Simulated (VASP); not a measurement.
# Mn2B (Fm-3m) in VASP: a series of runs, part 2 of 2

VASP 6.6.1.

## Step 4: Single point, PBEsol, collinear spin, ferromagnetic start (10.16 Å³/atom)

This run uses another cell than the first one, of 10.16 Å³/atom.

File INCAR:

```
SYSTEM = Mn2B
PREC     = Accurate       ! precision mode
ENCUT    = 520            ! plane-wave cutoff, eV
EDIFF    = 1E-6           ! SCF threshold, eV
ISMEAR   = 0              ! smearing method
SIGMA    = 0.05           ! smearing width, eV
LREAL    = .FALSE.        ! projectors in reciprocal space
LASPH    = .TRUE.         ! aspherical terms in the spheres
NELM     = 150            ! most SCF steps
ALGO     = Normal         ! electronic algorithm
ISIF     = 2              ! what is computed and relaxed
LWAVE    = .FALSE.        ! write WAVECAR
LCHARG   = .FALSE.        ! write CHGCAR
ISPIN    = 2              ! spin polarisation
MAGMOM   = 1.87 1.87 0    ! initial moments
LORBIT   = 11             ! projections on sites
LMAXMIX  = 4              ! l up to which the mixer works
GGA      = PS             ! functional
NBANDS   = 26             ! bands
```

File KPOINTS:

```
Automatic mesh
0
G
  12 12 12
  0 0 0
```

File POSCAR:

```
Mn2B
1.0
    0.0000000000      2.4792849978      2.4792849978
    2.4792849978      0.0000000000      2.4792849978
    2.4792849978      2.4792849978      0.0000000000
Mn B
2 1
Direct
    0.2500000000      0.2500000000      0.2500000000
    0.7500000000      0.7500000000      0.7500000000
    0.0000000000      0.0000000000      0.0000000000
```

Potentials or basis: VASP PAW PBE potentials, release 64 (Mn_pv, B).

The run is started by

```bash
> cat potpaw_PBE.64/Mn_pv/POTCAR potpaw_PBE.64/B/POTCAR > POTCAR
> mpirun -np 1 vasp_std > vasp.out
```

OUTCAR:

```text
SYSTEM = Mn2B
   PREC = Accurate
   ENCUT = 520
   EDIFF = 1E-6
   ISMEAR = 0
   LREAL = .FALSE.
   LASPH = .TRUE.
   NELM = 150
   ISIF = 2
   ISPIN = 2
   LORBIT = 11
   GGA = PS

 ion  position               nearest neighbor table
   1  0.250  0.250  0.250-   3 2.15   3 2.15   3 2.15   3 2.15   2 2.48   2 2.48   2 2.48   2 2.48
                             2 2.48   2 2.48
   2  0.750  0.750  0.750-   3 2.15   3 2.15   3 2.15   3 2.15   1 2.48   1 2.48   1 2.48   1 2.48
                             1 2.48   1 2.48
   3  0.000  0.000  0.000-   2 2.15   2 2.15   2 2.15   1 2.15   2 2.15   1 2.15   1 2.15   1 2.15

  LATTYP: Found a face centered cubic cell.
 ALAT       =     4.9585699956

  Lattice vectors:

 A1 = (   0.0000000000,   2.4792849978,   2.4792849978)
 A2 = (   2.4792849978,   0.0000000000,   2.4792849978)
 A3 = (   2.4792849978,   2.4792849978,   0.0000000000)

Analysis of symmetry for initial positions (statically):
=====================================================================
 Subroutine PRICEL returns:
 Original cell was already a primitive cell.

 Routine SETGRP: Setting up the symmetry group for a
 face centered cubic supercell.

 Subroutine GETGRP returns: Found 48 space group operations
 (whereof 48 operations were pure point group operations)
 out of a pool of 48 trial point group operations.

The static configuration has the point symmetry O_h .

Analysis of symmetry for dynamics (positions and initial velocities):
=====================================================================
 Subroutine PRICEL returns:
 Original cell was already a primitive cell.

 Routine SETGRP: Setting up the symmetry group for a
 face centered cubic supercell.

 Subroutine GETGRP returns: Found 48 space group operations
 (whereof 48 operations were pure point group operations)
 out of a pool of 48 trial point group operations.

The dynamic configuration has the point symmetry O_h .

Analysis of structural, dynamic, and magnetic symmetry:
=====================================================================
 Subroutine PRICEL returns:
 Original cell was already a primitive cell.

 Routine SETGRP: Setting up the symmetry group for a
 face centered cubic supercell.

 Subroutine GETGRP returns: Found 48 space group operations
 (whereof 48 operations were pure point group operations)
 out of a pool of 48 trial point group operations.

The overall configuration has the point symmetry O_h .

 Subroutine INISYM returns: Found 48 space group operations
 (whereof 48 operations are pure point group operations),
 and found     1 'primitive' translations

----------------------------------------------------------------------------------------

                                     Primitive cell

  volume of cell :      30.4796

  direct lattice vectors                    reciprocal lattice vectors
     0.000000000  2.479284998  2.479284998    -0.201671046  0.201671046  0.201671046
[... 74 lines left out ...]
   dimension x,y,z NGXF=    56 NGYF=   56 NGZF=   56
   ions per type =               2   1
   NGX,Y,Z   is equivalent  to a cutoff of  13.28, 13.28, 13.28 a.u.
   NGXF,Y,Z  is equivalent  to a cutoff of  26.55, 26.55, 26.55 a.u.
 SYSTEM =  Mn2B
   PREC   = accura    normal or accurate (medium, high low for compatibility)
   ISTART =      0    job   : 0-new  1-cont  2-samecut
   ICHARG =      2    charge: 1-file 2-atom 10-const
   ISPIN  =      2    spin polarized calculation?
   LNONCOLLINEAR =      F non collinear calculations
   LSORBIT =      F    spin-orbit coupling
   LASPH  =      T    aspherical Exc in radial PAW
   ENCUT  =  520.0 eV  38.22 Ry    6.18 a.u.   6.52  6.52  6.52*2*pi/ulx,y,z
   NELM   =    150;   NELMIN=  2; NELMDL= -5     # of ELM steps
   EDIFF  = 0.1E-05   stopping-criterion for ELM
   LREAL  =      F    real-space projection
   EDIFFG = 0.1E-04   stopping-criterion for IOM
   NSW    =      0    number of steps for IOM
   IBRION =     -1    ionic relax: 0-MD 1-quasi-New 2-CG
   NFREE  =      0    steps in history (QN), initial steepest desc. (CG)
   ISIF   =      2    stress and relaxation
   ISYM   =      2    0-nonsym 1-usesym 2-fastsym
   POTIM  = 0.5000    time-step for ionic-motion
   TEBEG  =    0.0;   TEEND  =   0.0 temperature during run
   PSTRESS=    0.0 pullay stress
   NELECT =      29.0000    total number of electrons
   NUPDOWN=      -1.0000    fix difference up-down
   EMIN   =  10.00;   EMAX   =-10.00  energy-range for DOS
   EFERMI =   0.00;   METHOD = LEGACY
   ISMEAR =     0;   SIGMA  =   0.05  broadening in eV -4-tet -1-fermi 0-gaus
   EFERMI_NEDOS =   21; number of points for ismear=-14 and -15
   IALGO  =     38    algorithm
   IMIX   =      4    mixing-type and parameters
     AMIX     =   0.40;   BMIX     =  1.00
     AMIX_MAG =   1.60;   BMIX_MAG =  1.00
  volume/ion in A,a.u.               =      10.16        68.56
  Fermi-wavevector in a.u.,A,eV,Ry     =   1.610167  3.042775 35.274999  2.592639
  Thomas-Fermi vector in A             =   2.705761
   LORBIT       =     11    0 simple, 1 ext, 2 COOP (PROOUT), +10 PAW based schemes
   GGA     = PS    functional components
   LHFCALC =     F    Hartree Fock is set to
   AEXX    =    0.0000 exact exchange contribution
   IVDW    =     0    specifies the selected vdW correction
   LEPSILON=     F    determine dielectric tensor
   LRPA    =     F    only Hartree local field effects (RPA)
 spin polarized calculation
 Gauss-broadening in eV      SIGMA  =   0.05
  energy-cutoff  :      520.00
  volume of cell :       30.48
 maximum number of plane-waves:       869
 NGX is ok and might be reduce to    28
   NGX = 13   NGY = 13   NGZ = 13

 number of electron      28.9999975 magnetization       3.7249160

 Free energy of the ion-electron system (eV)
  ---------------------------------------------------
  ext. energy  EPLUGINS =         0.00000000
  ---------------------------------------------------
  free energy    TOTEN  =       -26.55801243 eV

  energy without entropy =      -26.55447424  energy(sigma->0) =      -26.55624333

 E-fermi :   8.5729     XC(G=0): -13.1598

 val. band max:        8.5654925399   @ k =  -0.4167   0.4167   0.0833
 cond. band min:       8.5870325982   @ k =   0.0833   0.0000   0.0000
 fundamental gap:      0.0215400584
 Fermi energy:         8.5728638733

 spin component 1

 k-point     1 :       0.0000    0.0000    0.0000
  band No.  band energies     occupation
      1     -40.1722      1.00000
      2     -40.1722      1.00000
      3     -40.1722      1.00000
      4     -39.8652      1.00000
      5     -39.8652      1.00000
      6     -39.8652      1.00000
[... 685 lines left out ...]
     25      25.2691      0.00000
     26      26.2241      0.00000

 [... further k-points ...]

 spin component 2

 k-point     1 :       0.0000    0.0000    0.0000
  band No.  band energies     occupation
      1     -38.1421      1.00000
      2     -38.1421      1.00000
      3     -38.1421      1.00000
      4     -37.8129      1.00000
      5     -37.8129      1.00000
      6     -37.8129      1.00000
[... 685 lines left out ...]
     25      25.8171      0.00000
     26      26.8761      0.00000

 [... further k-points ...]
[... 5 lines left out ...]
  --------------------------------------------------------------------------------------
  -------------------------------------------------------------------------------------
  Total       -0.7450563     -0.7450563     -0.7450563      0.0000000      0.0000000     -0.0000000
  in kB      -39.1642943    -39.1642943    -39.1642943      0.0000000      0.0000000     -0.0000000
  external PRESSURE =     -39.1642943 kB  Pullay stress =       0.0000000 kB

 VOLUME and BASIS-vectors are now :
 -----------------------------------------------------------------------------
  energy-cutoff  :      520.00
  volume of cell :       30.48
      direct lattice vectors                 reciprocal lattice vectors
     0.000000000  2.479284998  2.479284998    -0.201671046  0.201671046  0.201671046
     2.479284998  0.000000000  2.479284998     0.201671046 -0.201671046  0.201671046
     2.479284998  2.479284998  0.000000000     0.201671046  0.201671046 -0.201671046

 POSITION                                       TOTAL-FORCE (eV/Angst)
 -----------------------------------------------------------------------------------
      1.23964      1.23964      1.23964         0.000000      0.000000      0.000000
      3.71893      3.71893      3.71893        -0.000000      0.000000     -0.000000
      0.00000      0.00000      0.00000        -0.000000     -0.000000     -0.000000
 -----------------------------------------------------------------------------------
    total drift:                                0.000000      0.000000      0.000000

  FREE ENERGIE OF THE ION-ELECTRON SYSTEM (eV)
  ---------------------------------------------------
  free  energy   TOTEN  =       -26.5580124268 eV

  energy  without entropy=      -26.5544742412  energy(sigma->0) =      -26.55624333

 total charge

# of ion       s       p       d       tot
------------------------------------------
    1        0.384   6.377   5.202  11.963
    2        0.384   6.377   5.202  11.963
    3        0.712   1.197   0.000   1.908
--------------------------------------------------
tot          1.480  13.950  10.405  25.835

 magnetization (x)

# of ion       s       p       d       tot
------------------------------------------
    1        0.008   0.001   1.902   1.911
    2        0.008   0.001   1.902   1.911
    3       -0.031  -0.120   0.000  -0.152
--------------------------------------------------
tot         -0.015  -0.118   3.804   3.671
```

Run time: 1.7 min. Hardware: 1 thread of Intel Xeon Platinum 8259CL at 2.50GHz (Skylake/Cascade Lake), shared host; peak memory 0.23 GiB.

Results:

```yaml
Free_energy: -26.5580 eV
Pressure: -3.9 GPa
Net_moment: 3.72 μB per cell
Site_moments: Mn +1.91; B -0.15 μB
Valence_electrons_inside_the_program's_atomic_spheres: Mn 11.96; B 1.91
```

Caveat: the cell stands under tension; the PAW data sets were made with another functional, which shifts forces and pressure a little.

## Step 5: Single point, PBEsol, collinear spin, ferromagnetic start (10.36 Å³/atom)

This run uses another cell than the first one, of 10.36 Å³/atom.

File INCAR:

```
PREC = Accurate
ENCUT = 520
EDIFF = 1E-6
ISMEAR = 0
SIGMA = 0.05
LREAL = F
LASPH = T
NELM = 150
ALGO = Normal
ISIF = 2
LWAVE = F
LCHARG = F
ISPIN = 2
MAGMOM = 1.94 1.94 0
LORBIT = 11
LMAXMIX = 4
GGA = PS
NBANDS = 26
```

File KPOINTS:

```
Automatic mesh
0
Gamma
  12 12 12
```

File POSCAR:

```
Mn2B
1.0
    0.0000000000      2.4953847022      2.4953847022
    2.4953847022      0.0000000000      2.4953847022
    2.4953847022      2.4953847022      0.0000000000
Mn B
2 1
Direct
    0.2500000000      0.2500000000      0.2500000000
    0.7500000000      0.7500000000      0.7500000000
    0.0000000000      0.0000000000      0.0000000000
```

The run is started by

```bash
> cat potpaw_PBE.64/Mn_pv/POTCAR potpaw_PBE.64/B/POTCAR > POTCAR
> mpirun -np 1 vasp_std > vasp.out
```

Wall time 1.7 min (1 thread of Intel Xeon Platinum 8259CL at 2.50GHz (Skylake/Cascade Lake), shared host); peak memory 0.23 GiB.

It converged, with:

```yaml
Free_energy: -26.5380 eV
Pressure: -7.4 GPa
Net_moment: 3.83 μB per cell
Site_moments: Mn +1.97; B -0.16 μB
Valence_electrons_inside_the_program's_atomic_spheres: Mn 11.93; B 1.89
```

Levels at points of the mesh, in eV from the Fermi level:
Spin up:
```tsv
k point	band 15	band 16	band 17	band 18	band 19	band 20
(0.00, 0.00, 0.00)	0.04	1.40	1.40	6.25	6.25	6.25
(0.50, 0.00, 0.00)	-1.16	-1.11	-1.11	-0.29	5.15	5.15
(0.50, 0.50, 0.00)	-1.00	0.18	0.47	0.47	1.33	2.46
```
Spin down:
```tsv
k point	band 11	band 12	band 13	band 14	band 15	band 16
(0.00, 0.00, 0.00)	-2.17	-2.17	2.34	2.34	2.34	3.04
(0.50, 0.00, 0.00)	-0.51	-0.51	0.52	0.52	0.60	0.73
(0.50, 0.50, 0.00)	-1.43	-1.43	-1.34	1.15	1.15	1.75
```

Caveat: the cell stands under tension; the PAW data sets were made with another functional, which shifts forces and pressure a little.

## Step 6: Overview

| cell | gap on the mesh (eV) | pressure (GPa) | moment (μB) |
| --- | --- | --- | --- |
| a = 3.436 Å, angles 60.0°, 3 atoms | none | 9.5 | 3.35 |
| a = 3.460 Å, angles 60.0°, 3 atoms | none | 4.8 | 3.50 |
| a = 3.506 Å, angles 60.0°, 3 atoms | none | -3.9 | 3.72 |
| a = 3.529 Å, angles 60.0°, 3 atoms | none | -7.4 | 3.83 |

Alike in all rows: task single point; level PBEsol; potentials or basis VASP PAW PBE potentials, release 64 (Mn_pv, B); spin collinear, ferromagnetic start; k mesh 12 × 12 × 12; cutoff (eV) 520; smearing gaussian 0.05 eV.

Caveats: the PAW data sets were made with another functional, which shifts forces and pressure a little; the cell stands under pressure (at least some runs); the cell stands under tension (at least some runs).

Total energies depend on the potentials used, so only differences within one code and one set of settings carry meaning.

The gap in the log of VASP goes by the Fermi energy; the results here count the filled bands.